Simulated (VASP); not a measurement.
Write the native input for VASP 6.6.1 that does the following.

| Item | Value |
| --- | --- |
| Task | single point |
| Functional | LDA |
| Potentials or basis | VASP PAW LDA potentials, release 64 (Tl_d, S, Al) |
| Cutoff | 520 eV |
| k mesh | 6 × 6 × 4 |
| Occupations | fermi-dirac, width 0.02 eV |
| Spin | no spin polarisation |
| Dipole correction | no |
| Further INCAR settings | ALGO = Fast; EDIFF = 1e-06; NBANDS = 22 |

The structure of AlTlS2 lies in POSCAR:

```
AlTlS2
1.0
    4.0045938007      0.0000000000      0.0000000000
    0.0000000000      4.0045938007      0.0000000000
    0.0000000000      0.0000000000      5.3291993313
Tl S Al
1 2 1
Direct
    0.0000000000      0.0000000000      0.0000000000
    0.0000000000      0.0000000000      0.5000000000
    0.5000000000      0.5000000000      0.0000000000
    0.5000000000      0.5000000000      0.5000000000
```

The cell was built by a generator and needn't be a form met in nature.

The input as run:

INCAR

```
  ALGO = Fast
  EDIFF = 1E-6
  ENCUT = 520
  GGA = CA
  ISIF = 2
  ISMEAR = -1
  LASPH = True
  LCHARG = False
  LREAL = False
  LWAVE = False
  NBANDS = 22
  NELM = 100
  PREC = Accurate
  SIGMA = 0.02
```

KPOINTS

```
k-points
0
Gamma
  6 6 4
```

Potentials or basis: VASP PAW LDA potentials, release 64 (Tl_d, S, Al).

Launch:

```console
$ cat potpaw_LDA.64/Tl_d/POTCAR potpaw_LDA.64/S/POTCAR potpaw_LDA.64/Al/POTCAR > POTCAR
$ mpirun -np 1 vasp_std > vasp.out
```

Results of the run:

* Pressure: -3.3 GPa
* Band gap on the k mesh: none (metal or under the smearing width)

Wall time 43 s on 1 thread of Intel(R) Xeon(R) Platinum 8488C (Sapphire Rapids) (shared host), peak memory 0.19 GiB.
